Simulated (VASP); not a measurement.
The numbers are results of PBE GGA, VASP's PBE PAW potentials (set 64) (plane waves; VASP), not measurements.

VASP ran on this input.

**INCAR**
```
SYSTEM = CdTe, (111) planes slid
PREC = Normal
ENCUT = 400
EDIFF = 1E-5
NELM = 100
ALGO = Normal
LREAL = Auto
LASPH = .TRUE.
ISMEAR = 0
SIGMA = 0.05
GGA = PE
LMAXMIX = 4
LWAVE = .TRUE.
LCHARG = .FALSE.
NELMIN = 4
SYMPREC = 1E-4
IBRION = 2
ISIF = 2
NSW = 40
EDIFFG = -0.03
```

File POSCAR:
```
CdTe, (111) planes slid
1.0
  4.5820520000   0.0000000000   0.0000000000
 -2.2910260000   3.9681730000   0.0000000000
  0.0000000000   0.0000000000  22.4473780000
Cd Te
6 6
Direct
  0.0000000000   0.0000000000   0.0001000000
  0.6666670000   0.3333330000   0.1667670000
  0.3333330000   0.6666670000   0.3334330000
  1.0000000000   1.0000000000   0.5001000000
  0.6666670000   0.3333330000   0.6667670000
  0.3333330000   0.6666670000   0.8334330000
  0.0000000000   0.0000000000   0.1251000000
  0.6666670000   0.3333330000   0.2917670000
  0.3333330000   0.6666670000   0.4584330000
  0.0000000000   0.0000000000   0.6251000000
  0.6666670000   0.3333330000   0.7917670000
  0.3333330000   0.6666670000   0.9584330000
```

### KPOINTS
```
Automatic
0
gamma
  6 6 1
```

POTCAR, in this order: Cd Te (PBE.64 set). Program: vasp_std.

What VASP printed:

OUTCAR:
```
 ion  position               nearest neighbor table
   1  0.000  0.000  0.000-   7 2.81  12 2.81  12 2.81  12 2.81
   2  0.667  0.333  0.167-   8 2.81   7 2.81   7 2.81   7 2.81
   3  0.333  0.667  0.333-   8 2.81   8 2.81   9 2.81   8 2.81
   4  0.000  0.000  0.500-  10 2.81   9 2.81   9 2.81   9 2.81
   5  0.667  0.333  0.667-  11 2.81  10 2.81  10 2.81  10 2.81
   6  0.333  0.667  0.833-  11 2.81  11 2.81  12 2.81  11 2.81
   7  0.000  0.000  0.125-   1 2.81   2 2.81   2 2.81   2 2.81
   8  0.667  0.333  0.292-   3 2.81   3 2.81   2 2.81   3 2.81
   9  0.333  0.667  0.458-   3 2.81   4 2.81   4 2.81   4 2.81
  10  0.000  0.000  0.625-   4 2.81   5 2.81   5 2.81   5 2.81
  11  0.667  0.333  0.792-   6 2.81   6 2.81   5 2.81   6 2.81
  12  0.333  0.667  0.958-   6 2.81   1 2.81   1 2.81   1 2.81
  LATTYP: Found a hexagonal cell.
 ALAT       =     4.5820520000
 C/A-ratio  =     4.8989793219
 Subroutine PRICEL returns following result:
  LATTYP: Found a face centered cubic cell.
 ALAT       =     6.4800063586
 Subroutine GETGRP returns: Found  6 space group operations
The static configuration has the point symmetry C_3v.
The dynamic configuration has the point symmetry C_3v.
 Subroutine INISYM returns: Found  6 space group operations
 Subroutine IBZKPT returns following result:
 Found      7 irreducible k-points:

 Following reciprocal coordinates:
            Coordinates               Weight
  0.000000  0.000000  0.000000      1.000000
  0.166667  0.000000  0.000000      6.000000
  0.333333  0.000000  0.000000      6.000000
  0.500000  0.000000  0.000000      3.000000
  0.166667  0.166667  0.000000      6.000000
  0.333333  0.166667  0.000000     12.000000
  0.333333  0.333333  0.000000      2.000000
   k-points           NKPTS =      7   k-points in BZ     NKDIM =      7   number of bands    NBANDS=     64
   number of dos      NEDOS =    301   number of ions     NIONS =     12
   total plane-waves  NPLWV =  64512
   dimension x,y,z NGX =    24 NGY =   24 NGZ =  112
   dimension x,y,z NGXF=    48 NGYF=   48 NGZF=  224
...
```

### OSZICAR
```
       N       E                     dE             d eps       ncg     rms          rms(c)
DAV:   1     0.629853275754E+03    0.62985E+03   -0.42277E+04   904   0.120E+03
DAV:   2     0.677993399689E+01   -0.62307E+03   -0.60842E+03  1016   0.315E+02
DAV:   3    -0.293451911890E+02   -0.36125E+02   -0.35889E+02  1016   0.761E+01
DAV:   4    -0.299953425424E+02   -0.65015E+00   -0.64954E+00  1072   0.881E+00
DAV:   5    -0.300050972185E+02   -0.97547E-02   -0.97541E-02  1016   0.115E+00    0.143E+01
DAV:   6    -0.286963361014E+02    0.13088E+01   -0.32294E+00   984   0.109E+01    0.114E+01
DAV:   7    -0.286434022729E+02    0.52934E-01   -0.16669E+00   968   0.416E+00    0.261E+00
DAV:   8    -0.286222384377E+02    0.21164E-01   -0.18139E-01   944   0.273E+00    0.197E+00
DAV:   9    -0.286206402739E+02    0.15982E-02   -0.40667E-02   984   0.855E-01    0.426E-01
DAV:  10    -0.286198230297E+02    0.81724E-03   -0.53634E-03  1000   0.499E-01    0.219E-01
DAV:  11    -0.286197209793E+02    0.10205E-03   -0.83440E-04   984   0.134E-01    0.532E-02
DAV:  12    -0.286197999994E+02   -0.79020E-04   -0.11794E-04   856   0.379E-02    0.355E-02
DAV:  13    -0.286198356111E+02   -0.35612E-04   -0.74619E-05   768   0.461E-02    0.385E-03
DAV:  14    -0.286198384047E+02   -0.27936E-05   -0.70041E-06   632   0.858E-03
   1 F= -.28619838E+02 E0= -.28619838E+02  d E =-.286198E+02
```

OUTCAR:
```
------------------------ aborting loop because EDIFF is reached ----------------------------------------
  FORCE on cell =-STRESS in cart. coord.  units (eV):
  Direction    XX          YY          ZZ          XY          YZ          ZX
  --------------------------------------------------------------------------------------
  Total        6.1701204      6.1701191      6.0177397      0.0000000      0.0000000      0.0000000
  in kB       24.2207725     24.2207672     23.6226028      0.0000000      0.0000000      0.0000000
  external PRESSURE =      24.0213808 kB  Pullay stress =       0.0000000 kB
  volume of cell :      408.15
      direct lattice vectors                 reciprocal lattice vectors
     4.582052000  0.000000000  0.000000000     0.218242831  0.126002571  0.000000000
    -2.291026000  3.968173000  0.000000000     0.000000000  0.252005142  0.000000000
     0.000000000  0.000000000 22.447378000     0.000000000  0.000000000  0.044548633
  FREE ENERGIE OF THE ION-ELECTRON SYSTEM (eV)
  ---------------------------------------------------
  free  energy   TOTEN  =       -28.6198384047 eV

  energy  without entropy=      -28.6198384047  energy(sigma->0) =      -28.61983840

 reached required accuracy - stopping structural energy minimisation
```
(Selected blocks of OUTCAR.)

The cell is a supercell, built from CdTe (zinc blende). Its title names a series in which (111) planes are slid; here the slip is zero, so this is the perfect crystal without a stacking fault.
